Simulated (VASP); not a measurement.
Calculation: PBE GGA with D3 dispersion (Becke-Johnson damping), VASP's PBE PAW potentials (set 64) (plane waves; VASP 6.6.1).

The input files of a VASP run:

INCAR:
```
# general
SYSTEM   =  MoTe2 bilayer
PREC     =  Normal
ENCUT    =  400   # plane-wave cut-off (eV)
LREAL    =  .False.   # projection in real space or not
LASPH    =  .True.

# electronic loop
EDIFF    =  1E-5
NELM     =  100   # most electronic steps
NELMIN   =  4
ALGO     =  Normal
LMAXMIX  =  4

# smearing
ISMEAR   =  0   # Gaussian
SIGMA    =  0.05

# functional
GGA      =  PE   # PBE
IVDW     =  12   # D3, Becke-Johnson

# ions
IBRION   =  2
NSW      =  50
ISIF     =  4   # ions and shape, fixed volume
EDIFFG   =  -0.03   # ionic stop

# output
LWAVE    =  .True.
LCHARG   =  .False.
```

KPOINTS:
```
Automatic mesh
0
Gamma
12 12 1
0 0 0
```

### POSCAR
```
MoTe2 bilayer
1.0
  3.4934971899   0.0000000000   0.0000000000
 -1.7467485949   3.0254569029   0.0000000000
  0.0000000000   0.0000000000  26.0248989811
Te Mo
4 2
Cartesian
 -0.0000017467   2.0169722771  11.3586712599
 -0.0000017467   2.0169722771   7.8324275725
  1.7467503417   1.0084846258  18.1924714086
  1.7467503417   1.0084846258  14.6662277212
  1.7467503417   1.0084846258   9.5955624286
 -0.0000017467   2.0169722771  16.4293365525
```

POTCAR, in this order: Te Mo_sv (PBE.64 set). Program: vasp_std.

The resulting files:

**OUTCAR**
```
 ion  position               nearest neighbor table
   1  0.333  0.667  0.436-   5 2.68   5 2.68   5 2.68   2 3.53
   2  0.333  0.667  0.301-   5 2.68   5 2.68   5 2.68   1 3.53
   3  0.667  0.333  0.699-   6 2.68   6 2.68   6 2.68   4 3.53
   4  0.667  0.333  0.564-   6 2.68   6 2.68   6 2.68   3 3.53
   5  0.667  0.333  0.369-   1 2.68   1 2.68   1 2.68   2 2.68   2 2.68   2 2.68
   6  0.333  0.667  0.631-   4 2.68   4 2.68   4 2.68   3 2.68   3 2.68   3 2.68
  LATTYP: Found a hexagonal cell.
 ALAT       =     3.4934971899
 C/A-ratio  =     7.4495262387
 Subroutine PRICEL returns:
 Original cell was already a primitive cell.
 Subroutine GETGRP returns: Found 12 space group operations
The static configuration has the point symmetry D_3d.
The dynamic configuration has the point symmetry D_3d.
 Subroutine INISYM returns: Found 12 space group operations
 Subroutine IBZKPT returns following result:
 Found     19 irreducible k-points:

 Following reciprocal coordinates:
            Coordinates               Weight
  0.000000  0.000000  0.000000      1.000000
  0.083333 -0.000000  0.000000      6.000000
  0.166667 -0.000000  0.000000      6.000000
  0.250000 -0.000000  0.000000      6.000000
  0.333333 -0.000000  0.000000      6.000000
  0.416667 -0.000000  0.000000      6.000000
  0.500000 -0.000000  0.000000      3.000000
  0.083333  0.083333  0.000000      6.000000
  0.166667  0.083333  0.000000     12.000000
  0.250000  0.083333  0.000000     12.000000
  0.333333  0.083333  0.000000     12.000000
  0.416667  0.083333  0.000000     12.000000
  0.166667  0.166667  0.000000      6.000000
  0.250000  0.166667  0.000000     12.000000
  0.333333  0.166667  0.000000     12.000000
  0.416667  0.166667  0.000000      6.000000
  0.250000  0.250000  0.000000      6.000000
  0.333333  0.250000  0.000000     12.000000
  0.333333  0.333333  0.000000      2.000000
...
```

### OSZICAR
```
...
DAV:   8    -0.358398871678E+02    0.39850E+00   -0.16377E+00  1445   0.597E+00    0.313E+00
DAV:   9    -0.358451660469E+02   -0.52789E-02   -0.38655E-01  1632   0.271E+00    0.144E+00
DAV:  10    -0.358324525427E+02    0.12714E-01   -0.62676E-02  1552   0.126E+00    0.415E-01
DAV:  11    -0.358323245834E+02    0.12796E-03   -0.40168E-03  1606   0.337E-01    0.232E-01
DAV:  12    -0.358322283737E+02    0.96210E-04   -0.96910E-04  1361   0.115E-01    0.119E-01
DAV:  13    -0.358321823893E+02    0.45984E-04   -0.95091E-05  1350   0.520E-02    0.111E-01
DAV:  14    -0.358321323872E+02    0.50002E-04   -0.28697E-04  1361   0.677E-02    0.182E-02
DAV:  15    -0.358321677583E+02   -0.35371E-04   -0.33776E-05  1246   0.210E-02    0.163E-02
DAV:  16    -0.358322046582E+02   -0.36900E-04   -0.87167E-06   898   0.142E-02    0.124E-02
DAV:  17    -0.358322598075E+02   -0.55149E-04   -0.18655E-05  1088   0.123E-02    0.114E-02
DAV:  18    -0.358322804893E+02   -0.20682E-04   -0.48513E-06   904   0.618E-03    0.991E-03
DAV:  19    -0.358323027833E+02   -0.22294E-04   -0.28060E-06   859   0.507E-03    0.493E-03
DAV:  20    -0.358323187890E+02   -0.16006E-04   -0.74409E-07   764   0.323E-03    0.209E-03
DAV:  21    -0.358323366375E+02   -0.17849E-04   -0.15197E-06   828   0.419E-03    0.399E-03
DAV:  22    -0.358323432964E+02   -0.66590E-05   -0.43366E-07   722   0.237E-03
   1 F= -.38714741E+02 E0= -.38714741E+02  d E =-.387147E+02
       N       E                     dE             d eps       ncg     rms          rms(c)
DAV:   1    -0.360990128356E+02   -0.26668E+00   -0.87169E+00  1185   0.195E+01    0.270E+00
DAV:   2    -0.359670005165E+02    0.13201E+00   -0.79887E-01  1436   0.401E+00    0.199E+00
DAV:   3    -0.359305909210E+02    0.36410E-01   -0.20739E-01  1441   0.215E+00    0.113E+00
DAV:   4    -0.359153674502E+02    0.15223E-01   -0.58967E-02  1367   0.121E+00    0.659E-01
DAV:   5    -0.359127488340E+02    0.26186E-02   -0.96780E-03  1468   0.439E-01    0.375E-01
DAV:   6    -0.359118013016E+02    0.94753E-03   -0.33756E-03  1525   0.292E-01    0.159E-01
DAV:   7    -0.359114953290E+02    0.30597E-03   -0.61441E-04  1367   0.987E-02    0.674E-02
DAV:   8    -0.359114627632E+02    0.32566E-04   -0.66486E-05  1453   0.333E-02    0.651E-02
DAV:   9    -0.359114127859E+02    0.49977E-04   -0.66521E-05  1215   0.339E-02    0.357E-02
DAV:  10    -0.359114194298E+02   -0.66439E-05   -0.96304E-05  1237   0.337E-02
   2 F= -.38794468E+02 E0= -.38794468E+02  d E =-.797264E-01
       N       E                     dE             d eps       ncg     rms          rms(c)
DAV:   1    -0.359207757833E+02   -0.93630E-02   -0.28047E-01  1185   0.348E+00    0.473E-01
DAV:   2    -0.359168640687E+02    0.39117E-02   -0.19804E-02  1419   0.651E-01    0.303E-01
DAV:   3    -0.359159210330E+02    0.94304E-03   -0.57249E-03  1473   0.371E-01    0.205E-01
DAV:   4    -0.359154992698E+02    0.42176E-03   -0.15784E-03  1405   0.191E-01    0.938E-02
DAV:   5    -0.359154762658E+02    0.23004E-04   -0.37488E-04  1531   0.784E-02    0.446E-02
DAV:   6    -0.359154818571E+02   -0.55913E-05   -0.68496E-05  1268   0.366E-02
   3 F= -.38798489E+02 E0= -.38798489E+02  d E =-.837480E-01
       N       E                     dE             d eps       ncg     rms          rms(c)
DAV:   1    -0.359155226390E+02   -0.46373E-04   -0.23961E-03  1227   0.320E-01    0.450E-02
DAV:   2    -0.359154850156E+02    0.37623E-04   -0.18015E-04  1476   0.606E-02    0.243E-02
DAV:   3    -0.359154810376E+02    0.39780E-05   -0.58330E-05  1166   0.378E-02    0.232E-02
DAV:   4    -0.359154827476E+02   -0.17099E-05   -0.15962E-05   827   0.208E-02
   4 F= -.38798485E+02 E0= -.38798485E+02  d E =-.837434E-01
       N       E                     dE             d eps       ncg     rms          rms(c)
DAV:   1    -0.359400790363E+02   -0.24598E-01   -0.74070E-01  1178   0.533E+00    0.108E+00
DAV:   2    -0.359307387110E+02    0.93403E-02   -0.51551E-02  1281   0.110E+00    0.494E-01
DAV:   3    -0.359286315875E+02    0.21071E-02   -0.62176E-03  1456   0.421E-01    0.175E-01
DAV:   4    -0.359277657813E+02    0.86581E-03   -0.36698E-03  1407   0.274E-01    0.217E-01
DAV:   5    -0.359276431030E+02    0.12268E-03   -0.72297E-04  1521   0.115E-01    0.267E-02
DAV:   6    -0.359276906884E+02   -0.47585E-04   -0.85072E-05  1229   0.377E-02    0.272E-02
DAV:   7    -0.359277475822E+02   -0.56894E-04   -0.10325E-05   971   0.128E-02    0.950E-03
DAV:   8    -0.359278014327E+02   -0.53850E-04   -0.88301E-06   926   0.129E-02    0.339E-03
DAV:   9    -0.359278423480E+02   -0.40915E-04   -0.52390E-06   935   0.658E-03    0.239E-03
DAV:  10    -0.359278848817E+02   -0.42534E-04   -0.10211E-05  1002   0.751E-03    0.201E-03
DAV:  11    -0.359278945211E+02   -0.96394E-05   -0.16768E-06   780   0.289E-03
   5 F= -.38805549E+02 E0= -.38805549E+02  d E =-.706459E-02
       N       E                     dE             d eps       ncg     rms          rms(c)
DAV:   1    -0.360114237401E+02   -0.83539E-01   -0.39469E+00  1178   0.123E+01    0.241E+00
DAV:   2    -0.359623775035E+02    0.49046E-01   -0.26870E-01  1274   0.253E+00    0.112E+00
DAV:   3    -0.359514958884E+02    0.10882E-01   -0.31555E-02  1457   0.955E-01    0.400E-01
DAV:   4    -0.359471416352E+02    0.43543E-02   -0.19047E-02  1422   0.628E-01    0.485E-01
DAV:   5    -0.359465142058E+02    0.62743E-03   -0.37269E-03  1537   0.260E-01    0.579E-02
DAV:   6    -0.359466105395E+02   -0.96334E-04   -0.43672E-04  1395   0.866E-02    0.614E-02
DAV:   7    -0.359467504761E+02   -0.13994E-03   -0.59487E-05  1271   0.287E-02    0.225E-02
DAV:   8    -0.359468688765E+02   -0.11840E-03   -0.50464E-05  1143   0.325E-02    0.783E-03
DAV:   9    -0.359469609279E+02   -0.92051E-04   -0.13377E-05   994   0.122E-02    0.598E-03
DAV:  10    -0.359470759470E+02   -0.11502E-03   -0.39607E-05  1114   0.149E-02    0.396E-03
DAV:  11    -0.359471033375E+02   -0.27390E-04   -0.54671E-06   972   0.578E-03    0.309E-03
DAV:  12    -0.359471223617E+02   -0.19024E-04   -0.79337E-06   973   0.571E-03    0.235E-03
DAV:  13    -0.359471259490E+02   -0.35874E-05   -0.79244E-07   750   0.328E-03
   6 F= -.38812575E+02 E0= -.38812575E+02  d E =-.140906E-01
       N       E                     dE             d eps       ncg     rms          rms(c)
DAV:   1    -0.359479041470E+02   -0.78179E-03   -0.97286E-03  1192   0.612E-01    0.123E-01
DAV:   2    -0.359477844734E+02    0.11967E-03   -0.68353E-04  1309   0.128E-01    0.585E-02
DAV:   3    -0.359477567193E+02    0.27754E-04   -0.82615E-05  1169   0.488E-02    0.209E-02
DAV:   4    -0.359477462252E+02    0.10494E-04   -0.50016E-05  1208   0.346E-02    0.256E-02
DAV:   5    -0.359477429532E+02    0.32720E-05   -0.95535E-06   687   0.175E-02
   7 F= -.38812589E+02 E0= -.38812589E+02  d E =-.141041E-01
       N       E                     dE             d eps       ncg     rms          rms(c)
DAV:   1    -0.359487131480E+02   -0.96692E-03   -0.44859E-02  1178   0.144E+00    0.139E-01
DAV:   2    -0.359485909618E+02    0.12219E-03   -0.26360E-03  1439   0.262E-01    0.844E-02
DAV:   3    -0.359485308267E+02    0.60135E-04   -0.50390E-04  1479   0.112E-01    0.636E-02
DAV:   4    -0.359484973021E+02    0.33525E-04   -0.99542E-05  1337   0.469E-02    0.278E-02
DAV:   5    -0.359484927545E+02    0.45476E-05   -0.33857E-05  1099   0.253E-02
   8 F= -.38812693E+02 E0= -.38812693E+02  d E =-.104034E-03
       N       E                     dE             d eps       ncg     rms          rms(c)
DAV:   1    -0.359483449027E+02    0.15240E-03   -0.74670E-03  1178   0.587E-01    0.565E-02
DAV:   2    -0.359483281547E+02    0.16748E-04   -0.39783E-04  1423   0.104E-01    0.328E-02
DAV:   3    -0.359483217742E+02    0.63806E-05   -0.76705E-05  1309   0.447E-02    0.232E-02
DAV:   4    -0.359483179958E+02    0.37783E-05   -0.18980E-05   852   0.225E-02
   9 F= -.38812781E+02 E0= -.38812781E+02  d E =-.191893E-03
```

File OUTCAR:
```
------------------------ aborting loop because EDIFF is reached ----------------------------------------
 Edisp (eV)   -2.86446
  FORCE on cell =-STRESS in cart. coord.  units (eV):
  Direction    XX          YY          ZZ          XY          YZ          ZX
  --------------------------------------------------------------------------------------
  Total      -0.06056    -0.06056    -0.07996    -0.00000     0.00000     0.00000
  in kB      -0.35272    -0.35272    -0.46574    -0.00000     0.00000     0.00000
  external pressure =       -0.39 kB  Pullay stress =        0.00 kB
  volume of cell :      275.07
      direct lattice vectors                 reciprocal lattice vectors
     3.496971100  0.000000000  0.000000000     0.285961757  0.165100122 -0.000000000
    -1.748485550  3.028465353 -0.000000000    -0.000000000  0.330200245  0.000000000
     0.000000000 -0.000000000 25.973218493    -0.000000000  0.000000000  0.038501197
 POSITION                                       TOTAL-FORCE (eV/Angst)
 -----------------------------------------------------------------------------------
     -0.00000      2.01898     11.39776        -0.000000     -0.000000     -0.003168
     -0.00000      2.01898      7.76044        -0.000000     -0.000000     -0.006209
      1.74849      1.00949     18.21278        -0.000000      0.000000      0.006209
      1.74849      1.00949     14.57546        -0.000000      0.000000      0.003168
      1.74849      1.00949      9.57863         0.000000      0.000000     -0.016207
     -0.00000      2.01898     16.39459        -0.000000     -0.000000      0.016207
 -----------------------------------------------------------------------------------
    total drift:                                0.000000      0.000000      0.000000
  FREE ENERGIE OF THE ION-ELECTRON SYSTEM (eV)
  ---------------------------------------------------
  free  energy   TOTEN  =       -38.8127805877 eV

  energy  without entropy=      -38.8127805877  energy(sigma->0) =      -38.81278059

 reached required accuracy - stopping structural energy minimisation
```
(Selected blocks of OUTCAR.)

File CONTCAR:
```
MoTe2 bilayer
   1.00000000000000
     3.4969710996674968    0.0000000000030755    0.0000000000000000
    -1.7484855497810348    3.0284653527468404   -0.0000000000000000
     0.0000000000000000   -0.0000000000000000   25.9732184926758158
  Te              Mo
     4     2
Direct
     0.3333330000000032    0.6666669999999968    0.4388274027605534
     0.3333330000000032    0.6666669999999968    0.2987861831006643
     0.6666669999999968    0.3333330000000032    0.7012138168993357
     0.6666669999999968    0.3333330000000032    0.5611725972394466
     0.6666669999999968    0.3333330000000032    0.3687885414149245
     0.3333330000000032    0.6666669999999968    0.6312114585850754
```

The cell is a sheet with vacuum, built from MoTe2 (2H layered).
